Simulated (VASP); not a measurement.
# Cs3BO3 (P1) in VASP: single point with PBE

Aim: the single point of Cs3BO3 with PBE.

Everything below comes from runs of VASP 6.6.1. Logs are shortened: lines on timing, memory, paths and dates and some standing lists are left out, and cuts for length are marked.

### Step 1. The cell of the first run

The typed cell holds 14 atoms: a = 10.566 Å, b = 10.566 Å, c = 4.300 Å, α = 90.00°, β = 90.00°, γ = 120.00°.

### Step 2. Single point, PBE

The input, INCAR:

```
PREC = Accurate
ENCUT = 520
EDIFF = 1E-6
ISMEAR = 1
SIGMA = 0.15
LREAL = F
LASPH = T
NELM = 120
ALGO = Normal
ISIF = 2
LWAVE = F
LCHARG = T
GGA = PE
LELF = T
LVHAR = T
NBANDS = 61
GGA_COMPAT = F
```

The input, KPOINTS:

```
regular mesh
0
Gamma
  2 2 4
```

The input, POSCAR:

```
Cs3BO3
1.0
   10.5657870000      0.0000000000      0.0000000000
   -5.2828940000      9.1502440000      0.0000000000
    0.0000000000      0.0000000000      4.3003610000
O B Cs
6 2 6
Direct
    0.5576005070      0.1794266907      0.1472634507
    0.4020248949      0.5777544293      0.7109412442
    0.8355679046      0.3933208776      0.2913869324
    0.4110798150      0.8330829211      0.7680827261
    0.6039227593      0.4314775650      0.3418166521
    0.1565827349      0.5843878043      0.7622232180
    0.6534690433      0.3214364557      0.2606536986
    0.3403504082      0.6641191208      0.7571315524
    0.2928215575      0.3554728158      0.2450101282
    0.9243186448      0.2888443193      0.7330572945
    0.6495246815      0.9379855881      0.2330485743
    0.6920686580      0.6374602688      0.7664916969
    0.0651066355      0.7040273462      0.2655816570
    0.3710624326      0.0639007004      0.7496245083
```

Potentials or basis: VASP PAW PBE potentials, release 64 (O, B, Cs_sv).

Launch:

```
$ cat potpaw_PBE.64/O/POTCAR potpaw_PBE.64/B/POTCAR potpaw_PBE.64/Cs_sv/POTCAR > POTCAR
$ mpirun -np 1 vasp_std > vasp.out
```

OUTCAR:

```text
PREC = Accurate
   ENCUT = 520
   EDIFF = 1E-6
   ISMEAR = 1
   LREAL = F
   LASPH = T
   NELM = 120
   ISIF = 2
   GGA = PE

 ion  position               nearest neighbor table
   1  0.558  0.179  0.147-   7 1.41  14 2.43
   2  0.402  0.578  0.711-   8 1.38
   3  0.836  0.393  0.291-   7 1.68
   4  0.411  0.833  0.768-   8 1.55
   5  0.604  0.431  0.342-   7 1.54
   6  0.157  0.584  0.762-   8 1.69
   7  0.653  0.321  0.261-   1 1.41   5 1.54   3 1.68
   8  0.340  0.664  0.757-   2 1.38   4 1.55   6 1.69
   9  0.293  0.355  0.245-
  10  0.924  0.289  0.733-
  11  0.650  0.938  0.233-
  12  0.692  0.637  0.766-
  13  0.065  0.704  0.266-
  14  0.371  0.064  0.750-   1 2.43

  LATTYP: Found a hexagonal cell.
 ALAT       =    10.5657870000
 C/A-ratio  =     0.4070081102

  Lattice vectors:

 A1 = (  10.5657870000,   0.0000000000,   0.0000000000)
 A2 = (  -5.2828940000,   9.1502440000,   0.0000000000)
 A3 = (   0.0000000000,   0.0000000000,   4.3003610000)

Analysis of symmetry for initial positions (statically):
=====================================================================
 Subroutine PRICEL returns:
 Original cell was already a primitive cell.

 Routine SETGRP: Setting up the symmetry group for a
 hexagonal supercell.

 Subroutine GETGRP returns: Found  1 space group operations
 (whereof  1 operations were pure point group operations)
 out of a pool of 24 trial point group operations.

The static configuration has the point symmetry C_1 .

Analysis of symmetry for dynamics (positions and initial velocities):
=====================================================================
 Subroutine PRICEL returns:
 Original cell was already a primitive cell.

 Routine SETGRP: Setting up the symmetry group for a
 hexagonal supercell.

 Subroutine GETGRP returns: Found  1 space group operations
 (whereof  1 operations were pure point group operations)
 out of a pool of 24 trial point group operations.

The dynamic configuration has the point symmetry C_1 .

 Subroutine INISYM returns: Found  1 space group operations
 (whereof  1 operations are pure point group operations),
 and found     1 'primitive' translations

----------------------------------------------------------------------------------------

                                     Primitive cell

  volume of cell :     415.7569

  direct lattice vectors                    reciprocal lattice vectors
    10.565787000  0.000000000  0.000000000     0.094645103  0.054643357  0.000000000
    -5.282894000  9.150244000  0.000000000     0.000000000  0.109286703  0.000000000
     0.000000000  0.000000000  4.300361000     0.000000000  0.000000000  0.232538617

  length of vectors
    10.565787000 10.565790755  4.300361000     0.109286742  0.109286703  0.232538617

  position of ions in fractional coordinates (direct lattice)
     0.557600507  0.179426691  0.147263451
     0.402024895  0.577754429  0.710941244
     0.835567905  0.393320878  0.291386932
     0.411079815  0.833082921  0.768082726
     0.603922759  0.431477565  0.341816652
     0.156582735  0.584387804  0.762223218
     0.653469043  0.321436456  0.260653699
     0.340350408  0.664119121  0.757131552
     0.292821557  0.355472816  0.245010128
     0.924318645  0.288844319  0.733057295
     0.649524681  0.937985588  0.233048574
     0.692068658  0.637460269  0.766491697
     0.065106636  0.704027346  0.265581657
     0.371062433  0.063900700  0.749624508

  ion indices of the primitive-cell ions
   primitive index   ion index
                 1           1
                 2           2
                 3           3
                 4           4
                 5           5
                 6           6
                 7           7
                 8           8
                 9           9
                10          10
                11          11
                12          12
                13          13
                14          14

----------------------------------------------------------------------------------------

 KPOINTS: regular mesh

Automatic generation of k-mesh.
 Grid dimensions read from file:
 generate k-points for:    2    2    4

 Generating k-lattice:

  Cartesian coordinates                     Fractional coordinates (reciprocal lattice)
     0.047322552  0.027321678  0.000000000     0.500000000  0.000000000  0.000000000
     0.000000000  0.054643352  0.000000000     0.000000000  0.500000000  0.000000000
     0.000000000  0.000000000  0.058134654     0.000000000  0.000000000  0.250000000

  Length of vectors
     0.054643371  0.054643352  0.058134654

  Shift w.r.t. Gamma in fractional coordinates (k-lattice)
     0.000000000  0.000000000  0.000000000

 Subroutine IBZKPT returns following result:
 ===========================================

 Found     12 irreducible k-points:

 Following reciprocal coordinates:
            Coordinates               Weight
  0.000000  0.000000  0.000000      1.000000
  0.500000  0.000000  0.000000      1.000000
  0.000000  0.500000  0.000000      1.000000
  0.500000  0.500000  0.000000      1.000000
  0.000000  0.000000  0.250000      2.000000
  0.500000  0.000000  0.250000      2.000000
  0.000000  0.500000  0.250000      2.000000
  0.500000  0.500000  0.250000      2.000000
  0.000000  0.000000  0.500000      1.000000
  0.500000  0.000000  0.500000      1.000000
  0.000000  0.500000  0.500000      1.000000
  0.500000  0.500000  0.500000      1.000000
   k-points           NKPTS =     12   k-points in BZ     NKDIM =     12   number of bands    NBANDS=     61
   number of dos      NEDOS =    301   number of ions     NIONS =     14
   total plane-waves  NPLWV = 204800
   dimension x,y,z NGX =    80 NGY =   80 NGZ =   32
   dimension x,y,z NGXF=   160 NGYF=  160 NGZF=   64
   ions per type =               6   2   6
   NGX,Y,Z   is equivalent  to a cutoff of  12.59, 12.59, 12.37 a.u.
   NGXF,Y,Z  is equivalent  to a cutoff of  25.17, 25.17, 24.74 a.u.
 SYSTEM =  unknown system
   PREC   = accura    normal or accurate (medium, high low for compatibility)
   ISTART =      0    job   : 0-new  1-cont  2-samecut
   ICHARG =      2    charge: 1-file 2-atom 10-const
   ISPIN  =      1    spin polarized calculation?
   LNONCOLLINEAR =      F non collinear calculations
   LSORBIT =      F    spin-orbit coupling
   LASPH  =      T    aspherical Exc in radial PAW
   ENCUT  =  520.0 eV  38.22 Ry    6.18 a.u.  19.65 19.65  8.00*2*pi/ulx,y,z
   NELM   =    120;   NELMIN=  2; NELMDL= -5     # of ELM steps
   EDIFF  = 0.1E-05   stopping-criterion for ELM
   LREAL  =      F    real-space projection
   EDIFFG = 0.1E-04   stopping-criterion for IOM
   NSW    =      0    number of steps for IOM
   IBRION =     -1    ionic relax: 0-MD 1-quasi-New 2-CG
   NFREE  =      0    steps in history (QN), initial steepest desc. (CG)
   ISIF   =      2    stress and relaxation
   ISYM   =      2    0-nonsym 1-usesym 2-fastsym
   POTIM  = 0.5000    time-step for ionic-motion
   TEBEG  =    0.0;   TEEND  =   0.0 temperature during run
   PSTRESS=    0.0 pullay stress
   NELECT =      96.0000    total number of electrons
   NUPDOWN=      -1.0000    fix difference up-down
   EMIN   =  10.00;   EMAX   =-10.00  energy-range for DOS
   EFERMI =   0.00;   METHOD = LEGACY
   ISMEAR =     1;   SIGMA  =   0.15  broadening in eV -4-tet -1-fermi 0-gaus
   EFERMI_NEDOS =   21; number of points for ismear=-14 and -15
   IALGO  =     38    algorithm
   IMIX   =      4    mixing-type and parameters
     AMIX     =   0.40;   BMIX     =  1.00
     AMIX_MAG =   1.60;   BMIX_MAG =  1.00
  volume/ion in A,a.u.               =      29.70       200.40
  Fermi-wavevector in a.u.,A,eV,Ry     =   1.004351  1.897948 13.724476  1.008721
  Thomas-Fermi vector in A             =   2.136961
   LORBIT       =      0    0 simple, 1 ext, 2 COOP (PROOUT), +10 PAW based schemes
   GGA     = PE    functional components
   LHFCALC =     F    Hartree Fock is set to
   AEXX    =    0.0000 exact exchange contribution
   IVDW    =     0    specifies the selected vdW correction
   LEPSILON=     F    determine dielectric tensor
   LRPA    =     F    only Hartree local field effects (RPA)
 non-spin polarized calculation
 Methfessel and Paxton  Order N= 1 SIGMA  =   0.15
  energy-cutoff  :      520.00
  volume of cell :      415.76
 maximum number of plane-waves:     11260
 NGX is ok and might be reduce to    80
   NGX = 39   NGY = 39   NGZ = 15

 number of electron      96.0000014 magnetization

 Free energy of the ion-electron system (eV)
  ---------------------------------------------------
  ext. energy  EPLUGINS =         0.00000000
  ---------------------------------------------------
  free energy    TOTEN  =       -69.86923058 eV

  energy without entropy =      -69.88776751  energy(sigma->0) =      -69.87540956

 E-fermi :   1.2934     XC(G=0):  -7.5549

 val. band max:        1.2346001378   @ k =   0.5000   0.0000   0.5000
 cond. band min:       1.4974439547   @ k =   0.0000   0.0000   0.0000
 fundamental gap:      0.2628438169
 Fermi energy:         1.2933956704

 k-point     1 :       0.0000    0.0000    0.0000
  band No.  band energies     occupation
      1     -21.3237      2.00000
      2     -20.9150      2.00000
      3     -20.6041      2.00000
      4     -20.2129      2.00000
      5     -20.1292      2.00000
      6     -20.0442      2.00000
[... 52 lines left out ...]
     59       5.9237      0.00000
     60       5.9886      0.00000

 k-point     2 :       0.5000    0.0000    0.0000
  band No.  band energies     occupation
      1     -21.3237      2.00000
      2     -20.9150      2.00000
      3     -20.6041      2.00000
      4     -20.2117      2.00000
      5     -20.1315      2.00000
      6     -20.0432      2.00000
[... 626 lines left out ...]
      3     -20.5509      2.00000
      4     -20.1164      2.00000
      5     -20.0891      2.00000
      6     -19.9896      2.00000
[... 52 lines left out ...]
     59       5.4834      0.00000
     60       5.6071      0.00000
 [bands above 60 left out]

------------------------ aborting loop because EDIFF is reached ----------------------------------------

  FORCE on cell =-STRESS in cart. coord.  units (eV):
  Direction    XX          YY          ZZ          XY          YZ          ZX
  --------------------------------------------------------------------------------------
  -------------------------------------------------------------------------------------
  Total      -16.5417885    -16.9918118      2.3365096      0.2123059     -0.9497795      2.0973428
  in kB      -63.7460980    -65.4803255      9.0040670      0.8181507     -3.6601083      8.0824043
  external PRESSURE =     -40.0741189 kB  Pullay stress =       0.0000000 kB

 VOLUME and BASIS-vectors are now :
 -----------------------------------------------------------------------------
  energy-cutoff  :      520.00
  volume of cell :      415.76
      direct lattice vectors                 reciprocal lattice vectors
    10.565787000  0.000000000  0.000000000     0.094645103  0.054643357  0.000000000
    -5.282894000  9.150244000  0.000000000     0.000000000  0.109286703  0.000000000
     0.000000000  0.000000000  4.300361000     0.000000000  0.000000000  0.232538617

 POSITION                                       TOTAL-FORCE (eV/Angst)
 -----------------------------------------------------------------------------------
      4.94360      1.64180      0.63329         1.477220      2.328233      2.030371
      1.19549      5.28659      3.05730        -0.826672      1.084559      0.548574
      6.75056      3.59898      1.25307        -3.636095     -1.905819     -0.631873
     -0.05771      7.62291      3.30303         1.460520     -3.559556      0.009119
      4.10147      3.94813      1.46993         2.059422     -2.445107     -1.058090
     -1.43284      5.34729      3.27783         3.323781      1.436241      0.120380
      5.20630      2.94122      1.12090         0.604644      2.576858      0.068868
      0.08760      6.07685      3.25594        -3.546885      0.988966     -0.637723
      1.21596      3.25266      1.05363         0.160448      0.697628     -0.019908
      8.24022      2.64300      3.15241        -0.207327      0.652991      0.370430
      1.90746      8.58280      1.00219        -1.167844     -0.174084      0.029553
      3.94462      5.83292      3.29619         0.268586     -0.598518      0.207306
     -3.03140      6.44202      1.14210         0.649663     -0.775988     -0.016868
      3.58299      0.58471      3.22366        -0.619461     -0.306402     -1.020139
 -----------------------------------------------------------------------------------
    total drift:                                0.000487     -0.000291      0.000044

  FREE ENERGIE OF THE ION-ELECTRON SYSTEM (eV)
  ---------------------------------------------------
  free  energy   TOTEN  =       -69.8692305815 eV

  energy  without entropy=      -69.8877675075  energy(sigma->0) =      -69.87540956
```

Run time: 19 min. Hardware: 1 thread of Intel Xeon 8259CL, shared host; peak memory 0.6 GiB.

What came out:

```
Free energy            : -69.8692 eV
Pressure               : -4.0 GPa
Largest force          : 4.154 eV/Å
Band gap on the k mesh : 0.26 eV (least direct gap 0.41 eV)
```

Forces in eV/Å, atoms in the order of the input:
```
O    1.477  2.328  2.030
O   -0.827  1.085  0.549
O   -3.636 -1.906 -0.632
O    1.461 -3.560  0.009
O    2.059 -2.445 -1.058
O    3.324  1.436  0.120
B    0.605  2.577  0.069
B   -3.547  0.989 -0.638
Cs   0.160  0.698 -0.020
Cs  -0.207  0.653  0.370
Cs  -1.168 -0.174  0.030
Cs   0.269 -0.599  0.207
Cs   0.650 -0.776 -0.017
Cs  -0.619 -0.306 -1.020
```

Caveat: the stress differs along the axes, from -7 to 1 GPa; semilocal functionals underestimate gaps, and a narrow one can read as zero; spin-orbit coupling is left out, which moves the levels of the heavy elements; forces of over 1 eV/Å act on the atoms, so gaps and moduli don't describe the material at rest. A k mesh can miss the band edges.
